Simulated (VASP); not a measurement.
These are LDA (Ceperley-Alder, Perdew-Zunger), VASP's LDA PAW potentials (set 64) (plane waves; VASP) values and carry that method's errors.

Input for VASP

### INCAR
```
! general
SYSTEM  = Mg2Ge
PREC    = Accurate
ENCUT   = 520
LREAL   = .FALSE.   ! projection in real space or not
LASPH   = .TRUE.   ! aspherical one-centre terms
ICHARG  = 11   ! fixed density

! electronic loop
EDIFF   = 1E-7
NELM    = 100
ALGO    = Normal   ! blocked Davidson
LMAXMIX = 4

! smearing
ISMEAR  = 0   ! Gaussian
SIGMA   = 0.05

! output
LWAVE   = .FALSE.
LCHARG  = .FALSE.
LORBIT  = 11
```

### POSCAR
```
Mg2Ge
1
    0.0000000000     3.1358304111     3.1358304111
    3.1358304111     0.0000000000     3.1358304111
    3.1358304111     3.1358304111     0.0000000000
Mg Ge
2 1
Direct
  0.2500000000   0.2500000000   0.2500000000
  0.7500000000   0.7500000000   0.7500000000
  0.0000000000   0.0000000000   0.0000000000
```

File KPOINTS:
```
k-points along high-symmetry lines
15
Line-mode
Reciprocal
  0.000000   0.000000   0.000000 ! GAMMA
  0.500000   0.000000   0.500000 ! X

  0.500000   0.000000   0.500000 ! X
  0.625000   0.250000   0.625000 ! U

  0.375000   0.375000   0.750000 ! K
  0.000000   0.000000   0.000000 ! GAMMA

  0.000000   0.000000   0.000000 ! GAMMA
  0.500000   0.500000   0.500000 ! L

  0.500000   0.500000   0.500000 ! L
  0.500000   0.250000   0.750000 ! W

  0.500000   0.250000   0.750000 ! W
  0.500000   0.000000   0.500000 ! X
```

POTCAR, in this order: Mg Ge_d (LDA.64 set). Program: vasp_std. Read from the step before: CHGCAR.

What VASP printed:

### OUTCAR
```
 ion  position               nearest neighbor table
   1  0.250  0.250  0.250-   3 2.72   3 2.72   3 2.72   3 2.72   2 3.14   2 3.14   2 3.14   2 3.14
                             2 3.14   2 3.14
   2  0.750  0.750  0.750-   3 2.72   3 2.72   3 2.72   3 2.72   1 3.14   1 3.14   1 3.14   1 3.14
                             1 3.14   1 3.14
   3  0.000  0.000  0.000-   2 2.72   2 2.72   2 2.72   1 2.72   2 2.72   1 2.72   1 2.72   1 2.72
  LATTYP: Found a face centered cubic cell.
 ALAT       =     6.2716608222
 Subroutine PRICEL returns:
 Original cell was already a primitive cell.
 Subroutine GETGRP returns: Found 48 space group operations
The static configuration has the point symmetry O_h .
The dynamic configuration has the point symmetry O_h .
 Subroutine INISYM returns: Found 48 space group operations
   k-points           NKPTS =     90   k-points in BZ     NKDIM =     90   number of bands    NBANDS=     13
   number of dos      NEDOS =    301   number of ions     NIONS =      3
   total plane-waves  NPLWV =  46656
   dimension x,y,z NGX =    36 NGY =   36 NGZ =   36
   dimension x,y,z NGXF=    72 NGYF=   72 NGZF=   72
   ions per type =               2   1
   PREC   = accura    normal or accurate (medium, high low for compatibility)
   ISTART =      0    job   : 0-new  1-cont  2-samecut
   ICHARG =     11    charge: 1-file 2-atom 10-const
   ISPIN  =      1    spin polarized calculation?
   LNONCOLLINEAR =      F non collinear calculations
   LSORBIT =      F    spin-orbit coupling
   INIWAV =      1    electr: 0-lowe 1-rand  2-diag
   ENCUT  =  520.0 eV  38.22 Ry    6.18 a.u.   8.25  8.25  8.25*2*pi/ulx,y,z
   NELM   =    100;   NELMIN=  2; NELMDL= -5     # of ELM steps
   EDIFF  = 0.1E-06   stopping-criterion for ELM
   LREAL  =      F    real-space projection
   NLSPLINE    = F    spline interpolate recip. space projectors
   LMAXMIX     =    4 max onsite mixed and CHGCAR
   VOSKOWN=      0    Vosko Wilk Nusair interpolation
   EDIFFG = 0.1E-05   stopping-criterion for IOM
   NSW    =      0    number of steps for IOM
   NBLOCK =      1;   KBLOCK =      1    inner block; outer block
   IBRION =     -1    ionic relax: 0-MD 1-quasi-New 2-CG
   NFREE  =      0    steps in history (QN), initial steepest desc. (CG)
   ISIF   =      2    stress and relaxation
   ISYM   =      2    0-nonsym 1-usesym 2-fastsym
   TEIN   =    0.0    initial temperature
   TEBEG  =    0.0;   TEEND  =   0.0 temperature during run
   SMASS  =  -3.00    Nose mass-parameter (am)
   PSTRESS=    0.0 pullay stress
   NELECT =      18.0000    total number of electrons
   EFERMI =   0.00;   METHOD = LEGACY
   ISMEAR =     0;   SIGMA  =   0.05  broadening in eV -4-tet -1-fermi 0-gaus
   IALGO  =     38    algorithm
   LDIAG  =      T    sub-space diagonalisation (order eigenvalues)
   IMIX   =      4    mixing-type and parameters
     AMIX     =   0.40;   BMIX     =  1.00
     AMIX_MAG =   1.60;   BMIX_MAG =  1.00
     AMIN     =   0.10
   GGA     = CA    functional components
   VOSKOWN =     0    Vosko Wilk Nusair interpolation
   LHFCALC =     F    Hartree Fock is set to
   LHFONE  =     F    Hartree Fock one center treatment
   AEXX    =    0.0000 exact exchange contribution
   IVDW    =     0    specifies the selected vdW correction
   LEPSILON=     F    determine dielectric tensor
   LRPA    =     F    only Hartree local field effects (RPA)
  energy-cutoff  :      520.00
  volume of cell :       61.67
      direct lattice vectors                 reciprocal lattice vectors
     0.000000000  3.135830411  3.135830411    -0.159447398  0.159447398  0.159447398
     3.135830411  0.000000000  3.135830411     0.159447398 -0.159447398  0.159447398
     3.135830411  3.135830411  0.000000000     0.159447398  0.159447398 -0.159447398
 k-point     1 :   0.0000 0.0000 0.0000  plane waves:    1639
 k-point     2 :   0.0357 0.0000 0.0357  plane waves:    1659
 k-point     3 :   0.0714 0.0000 0.0714  plane waves:    1663
 k-point     4 :   0.1071 0.0000 0.1071  plane waves:    1675
 k-point     5 :   0.1429 0.0000 0.1429  plane waves:    1655
 k-point     6 :   0.1786 0.0000 0.1786  plane waves:    1656
 k-point     7 :   0.2143 0.0000 0.2143  plane waves:    1656
...
```

File OSZICAR:
```
       N       E                     dE             d eps       ncg     rms          rms(c)
DAV:   1     0.770060533044E+02    0.77006E+02   -0.90538E+03  2455   0.228E+03
DAV:   2     0.760391320548E+00   -0.76246E+02   -0.73695E+02  2440   0.419E+02
DAV:   3    -0.835231539624E+01   -0.91127E+01   -0.88281E+01  2875   0.948E+01
DAV:   4    -0.860763459674E+01   -0.25532E+00   -0.25431E+00  2760   0.166E+01
DAV:   5    -0.861301430981E+01   -0.53797E-02   -0.53794E-02  2898   0.257E+00
DAV:   6    -0.861320467030E+01   -0.19036E-03   -0.19035E-03  2818   0.409E-01
DAV:   7    -0.861321407240E+01   -0.94021E-05   -0.94020E-05  3122   0.855E-02
DAV:   8    -0.861321437011E+01   -0.29771E-06   -0.29799E-06  2769   0.129E-02
DAV:   9    -0.861321438766E+01   -0.17541E-07   -0.17337E-07  2315   0.294E-03
   1 F= -.86132144E+01 E0= -.86122352E+01  d E =-.195840E-02
```

**OUTCAR**
```
 val. band max:        3.6589770801   @ k =   0.0000   0.0000   0.0000

 cond. band min:       3.7476672349   @ k =   0.5000   0.0000   0.5000



 k-point     1 :       0.0000    0.0000    0.0000
  band No.  band energies     occupation
      1     -20.1286      2.00000
      2     -20.1286      2.00000
      3     -20.1286      2.00000
      4     -20.1075      2.00000
      5     -20.1075      2.00000
      6      -6.3434      2.00000
      7       3.6590      1.87946
      8       3.6590      1.87946
      9       3.6590      1.87946
     10       4.8820      0.00000
     11       6.5703      0.00000
     12       6.5703      0.00000
     13       6.5703      0.00000

 k-point     2 :       0.0357    0.0000    0.0357
  band No.  band energies     occupation
      1     -20.1286      2.00000
      2     -20.1286      2.00000
      3     -20.1286      2.00000
      4     -20.1075      2.00000
      5     -20.1075      2.00000
      6      -6.3283      2.00000
      7       3.4649      2.00000
      8       3.6033      1.99824
      9       3.6033      1.99824
     10       5.0880      0.00000
     11       6.5111      0.00000
     12       6.6496      0.00000
     13       6.6496      0.00000

 k-point     3 :       0.0714    0.0000    0.0714
  band No.  band energies     occupation
      1     -20.1287      2.00000
      2     -20.1285      2.00000
      3     -20.1285      2.00000
      4     -20.1076      2.00000
      5     -20.1074      2.00000
      6      -6.2834      2.00000
      7       3.0681      2.00000
      8       3.4533      2.00000
      9       3.4533      2.00000
     10       5.5130      0.00000
     11       6.3503      0.00000
     12       6.8700      0.00000
     13       6.8700      0.00000

 k-point     4 :       0.1071    0.0000    0.1071
  band No.  band energies     occupation
      1     -20.1287      2.00000
      2     -20.1283      2.00000
      3     -20.1283      2.00000
      4     -20.1076      2.00000
...
```

The density is held fixed in this step, so its total energy and stress have no physical meaning.

The compound is Mg2Ge in the antifluorite structure. It was relaxed first, which changed the volume by -5 %.
